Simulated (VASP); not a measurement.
# Sr16Te in VASP: single point with revPBE

Aim: the single point of Sr16Te with revPBE.

Program: VASP 6.6.1. These are calculated values, not measurements. Logs are shortened: lines on timing, memory, paths and dates and some standing lists are left out, and cuts for length are marked.

### Step 1. The cell of the first run

The cell holds a slab with vacuum, 17 atoms: a = 8.598 Å, b = 8.598 Å, c = 28.713 Å, α = 90.00°, β = 90.00°, γ = 90.00°.

### Step 2. Single point, revPBE

The input, INCAR:

```
ALGO = Normal
DIPOL = 0.5 0.5 0.483
EDIFF = 1E-6
ENCUT = 520
GGA = RE
IDIPOL = 3
ISIF = 2
ISMEAR = -1
KPAR = 4
LASPH = T
LCHARG = F
LDIPOL = T
LREAL = Auto
LWAVE = F
NBANDS = 97
NELM = 100
PREC = Accurate
SIGMA = 0.1
```

The input, KPOINTS:

```
k-points
0
Gamma
  4 4 1
```

The input, POSCAR:

```
Sr16Te
1.0
    8.5984184592      0.0000000000      0.0000000000
    0.0000000000      8.5984184592      0.0000000000
    0.0000000000      0.0000000000     28.7131592934
Sr Te
16 1
Direct
    0.2500000000      0.2500000000      0.3134451318
    0.0000000000      0.0000000000      0.4193199319
    0.2500000000      0.2500000000      0.5247660826
    0.0014796296      0.0014796296      0.6284443122
    0.2500000000      0.7500000000      0.3134451318
    0.0000000000      0.5000000000      0.4193199319
    0.2500000000      0.7500000000      0.5230165961
    0.0014796296      0.4985203704      0.6284443122
    0.7500000000      0.2500000000      0.3134451318
    0.5000000000      0.0000000000      0.4193199319
    0.7500000000      0.2500000000      0.5230165961
    0.4985203704      0.0014796296      0.6284443122
    0.7500000000      0.7500000000      0.3134451318
    0.5000000000      0.5000000000      0.4193199319
    0.7500000000      0.7500000000      0.5238832764
    0.4985203704      0.4985203704      0.6284443122
    0.2500000000      0.2500000000      0.6726444787
```

Potentials or basis: VASP PAW PBE potentials, release 64 (Sr_sv, Te).

Started as:

```console
$ cat potpaw_PBE.64/Sr_sv/POTCAR potpaw_PBE.64/Te/POTCAR > POTCAR
$ mpirun -np 4 vasp_std > vasp.out
```

OUTCAR:

```text
EDIFF = 1E-6
   ENCUT = 520
   GGA = RE
   ISIF = 2
   ISMEAR = -1
   LASPH = T
   LREAL = Auto
   NELM = 100
   PREC = Accurate

 ion  position               nearest neighbor table
   1  0.250  0.250  0.313-   5 4.30   9 4.30   5 4.30   9 4.30  10 4.30  14 4.30   6 4.30   2 4.30

   2  0.000  0.000  0.419-   7 4.26  11 4.26  15 4.27   3 4.29   6 4.30  10 4.30   6 4.30  10 4.30
                            13 4.30   9 4.30   1 4.30   5 4.30
   3  0.250  0.250  0.525-   4 4.24   8 4.24  12 4.24  16 4.24  17 4.25   6 4.29  14 4.29   2 4.29
                            10 4.29   7 4.30  11 4.30   7 4.30  11 4.30
   4  0.001  0.001  0.628-  17 3.28   3 4.24  12 4.27   8 4.27  15 4.29  11 4.29   7 4.29   8 4.32
                            12 4.32
   5  0.250  0.750  0.313-   1 4.30  13 4.30   1 4.30  13 4.30   2 4.30  14 4.30   6 4.30  10 4.30

   6  0.000  0.500  0.419-   7 4.26  11 4.26  15 4.27   3 4.29  14 4.30   2 4.30   2 4.30  14 4.30
                             1 4.30   9 4.30   5 4.30  13 4.30
   7  0.250  0.750  0.523-   2 4.26   6 4.26  10 4.26  14 4.26   4 4.29  12 4.29   8 4.29  16 4.29
                            15 4.30  15 4.30   3 4.30   3 4.30
   8  0.001  0.499  0.628-  17 3.28   3 4.24  16 4.27   4 4.27  15 4.29  11 4.29   7 4.29   4 4.32
                            16 4.32
   9  0.750  0.250  0.313-   1 4.30  13 4.30  13 4.30   1 4.30   2 4.30  14 4.30   6 4.30  10 4.30
[... 9 lines left out ...]
  14  0.500  0.500  0.419-   7 4.26  11 4.26  15 4.27   3 4.29   6 4.30  10 4.30  10 4.30   6 4.30
                            13 4.30   9 4.30   1 4.30   5 4.30
  15  0.750  0.750  0.524-   2 4.27   6 4.27  10 4.27  14 4.27   4 4.29  12 4.29   8 4.29  16 4.29
                            11 4.30   7 4.30  11 4.30   7 4.30
  16  0.499  0.499  0.628-  17 3.28   3 4.24  12 4.27   8 4.27  15 4.29  11 4.29   7 4.29  12 4.32
                             8 4.32
  17  0.250  0.250  0.673-   4 3.28   8 3.28  12 3.28  16 3.28   3 4.25

  LATTYP: Found a simple tetragonal cell.
 ALAT       =     8.5984184592
 C/A-ratio  =     3.3393535602

  Lattice vectors:

 A1 = (   8.5984184592,   0.0000000000,   0.0000000000)
 A2 = (   0.0000000000,   8.5984184592,   0.0000000000)
 A3 = (   0.0000000000,   0.0000000000,  28.7131592934)

Analysis of symmetry for initial positions (statically):
=====================================================================
 Subroutine PRICEL returns:
 Original cell was already a primitive cell.

 Routine SETGRP: Setting up the symmetry group for a
 simple tetragonal supercell.

 Subroutine GETGRP returns: Found  8 space group operations
 (whereof  2 operations were pure point group operations)
 out of a pool of 16 trial point group operations.

The static configuration has the point symmetry C_1h.
 The point group associated with its full space group is C_4v.

Analysis of symmetry for dynamics (positions and initial velocities):
=====================================================================
 Subroutine PRICEL returns:
[... 143 lines left out ...]
  Fermi-wavevector in a.u.,A,eV,Ry     =   0.700065  1.322930  6.668086  0.490091
  Thomas-Fermi vector in A             =   1.784116
   LORBIT       =      0    0 simple, 1 ext, 2 COOP (PROOUT), +10 PAW based schemes
   GGA     = RE    functional components
   LHFCALC =     F    Hartree Fock is set to
   AEXX    =    0.0000 exact exchange contribution
   IVDW    =     0    specifies the selected vdW correction
   LEPSILON=     F    determine dielectric tensor
   LRPA    =     F    only Hartree local field effects (RPA)
 non-spin polarized calculation
  energy-cutoff  :      520.00
  volume of cell :     2122.84
 maximum number of plane-waves:     57236
 NGX is ok and might be reduce to    64
   NGX = 31   NGY = 31   NGZ =107

 dipolmoment           0.000000      0.000000     -2.415466 electrons x Angstroem

 number of electron     165.9999996 magnetization

 dipolmoment           0.000000      0.000000      0.183452 electrons x Angstroem

 Free energy of the ion-electron system (eV)
  ---------------------------------------------------
  ext. energy  EPLUGINS =         0.00000000
  ---------------------------------------------------
  free energy    TOTEN  =       -27.04467486 eV

  energy without entropy =      -26.41105823  energy(sigma->0) =      -26.72786654

 E-fermi :  -0.6752     XC(G=0):  -3.7298

 val. band max:       -0.6827766784   @ k =   0.0000   0.0000   0.0000
 cond. band min:      -0.6318674515   @ k =   0.5000   0.5000   0.0000
 fundamental gap:      0.0509092269
 Fermi energy:        -0.6752053367

 k-point     1 :       0.0000    0.0000    0.0000
  band No.  band energies     occupation
      1     -37.8650      2.00000
      2     -37.8617      2.00000
      3     -37.8599      2.00000
      4     -37.8568      2.00000
      5     -37.6193      2.00000
      6     -37.6150      2.00000
[... 577 lines left out ...]
     94       0.0689      0.00117
     95       0.0696      0.00116
 [bands above 95 left out]

------------------------ aborting loop because EDIFF is reached ----------------------------------------

 vacuum level on the upper side and lower side of the slab       (xc-potential included)        -0.026        -0.395

  FORCE on cell =-STRESS in cart. coord.  units (eV):
  Direction    XX          YY          ZZ          XY          YZ          ZX
  --------------------------------------------------------------------------------------
  -------------------------------------------------------------------------------------
  Total        0.7797328      0.7797328      1.3083307      0.0000000     -0.0000000      0.0000000
  in kB        0.5884889      0.5884889      0.9874384      0.0000000     -0.0000000      0.0000000
  external PRESSURE =       0.7214720 kB  Pullay stress =       0.0000000 kB

 VOLUME and BASIS-vectors are now :
 -----------------------------------------------------------------------------
  energy-cutoff  :      520.00
  volume of cell :     2122.84
      direct lattice vectors                 reciprocal lattice vectors
     8.598418459  0.000000000  0.000000000     0.116300457  0.000000000  0.000000000
     0.000000000  8.598418459  0.000000000     0.000000000  0.116300457  0.000000000
     0.000000000  0.000000000 28.713159293     0.000000000  0.000000000  0.034827237

 POSITION                                       TOTAL-FORCE (eV/Angst)
 -----------------------------------------------------------------------------------
      2.14960      2.14960      9.00000        -0.000000      0.000000      0.019925
      0.00000      0.00000     12.04000         0.002425      0.002425     -0.089069
      2.14960      2.14960     15.06769        -0.000000      0.000000     -0.017499
      0.01272      0.01272     18.04462        -0.053177     -0.053177      0.026749
      2.14960      6.44881      9.00000         0.000000      0.000000      0.035069
      0.00000      4.29921     12.04000         0.002425     -0.002425     -0.089069
[... 9 lines left out ...]
      4.28649      4.28649     18.04462         0.053177      0.053177      0.026749
      2.14960      2.14960     19.31375        -0.000000      0.000000      0.156878
 -----------------------------------------------------------------------------------
    total drift:                                0.000000      0.000000      0.007751

  FREE ENERGIE OF THE ION-ELECTRON SYSTEM (eV)
  ---------------------------------------------------
  free  energy   TOTEN  =       -27.0446748569 eV

  energy  without entropy=      -26.4110582284  energy(sigma->0) =      -26.72786654

 vacuum level on the upper side and lower side of the slab         2.013         1.626
```

OSZICAR:

```text
N       E                     dE             d eps       ncg     rms          rms(c)
DAV:   1     0.135810605826E+04    0.13581E+04   -0.69060E+04  1428   0.128E+03
DAV:   2     0.135832572351E+03   -0.12223E+04   -0.12109E+04  1403   0.322E+02
DAV:   3    -0.158018639831E+02   -0.15163E+03   -0.15044E+03  1591   0.806E+01
DAV:   4    -0.286234917515E+02   -0.12822E+02   -0.12710E+02  1744   0.250E+01
[... 25 lines left out ...]
DAV:  30    -0.270446583503E+02   -0.12323E-04   -0.60694E-06   960   0.290E-03    0.919E-03
DAV:  31    -0.270446668572E+02   -0.85069E-05   -0.43436E-06   920   0.196E-03    0.817E-03
DAV:  32    -0.270446702409E+02   -0.33837E-05   -0.18959E-06   792   0.119E-03    0.547E-03
DAV:  33    -0.270446743709E+02   -0.41300E-05   -0.25296E-06   912   0.189E-03    0.961E-04
DAV:  34    -0.270446748569E+02   -0.48603E-06   -0.13917E-06   800   0.986E-04
   1 F= -.27044675E+02 E0= -.26727867E+02  d E =-.633617E+00
```

Wall time 23 min (4 MPI ranks of Intel Xeon Platinum 8375C at 2.90GHz (Ice Lake), shared host); peak memory 2.1 GiB.

Results:

| Item | Value |
| --- | --- |
| Free energy | -27.0447 eV |
| Largest force | 0.157 eV/Å |
| Band gap on the k mesh | zero (bands 83 and 84 overlap by 0.22 eV) |

Forces on the atoms (eV/Å):
```
Sr   0.000  0.000  0.020
Sr   0.002  0.002 -0.089
Sr   0.000  0.000 -0.017
Sr  -0.053 -0.053  0.027
Sr   0.000  0.000  0.035
Sr   0.002 -0.002 -0.089
Sr   0.000  0.000  0.000
Sr  -0.053  0.053  0.027
Sr   0.000  0.000  0.035
Sr  -0.002  0.002 -0.089
Sr   0.000  0.000  0.000
Sr   0.053 -0.053  0.027
Sr   0.000  0.000  0.017
Sr  -0.002 -0.002 -0.089
Sr   0.000  0.000  0.003
Sr   0.053  0.053  0.027
Te   0.000  0.000  0.157
```

Levels at points of the mesh, in eV from the Fermi level:
```
           k point  band 81  band 82  band 83  band 84  band 85  band 86
(0.00, 0.00, 0.00)    -0.39    -0.32    -0.01     0.14     0.17     0.17
(0.50, 0.00, 0.00)    -0.37    -0.35    -0.19    -0.18     0.20     0.25
(0.50, 0.50, 0.00)    -0.03     0.04     0.04     0.48     0.63     0.64
```

Caveat: the PAW data sets were made with another functional, which shifts forces and pressure a little; spin-orbit coupling is left out, which moves the levels of the heavy elements.

The gap in the log of VASP goes by the Fermi energy; the results here count the filled bands.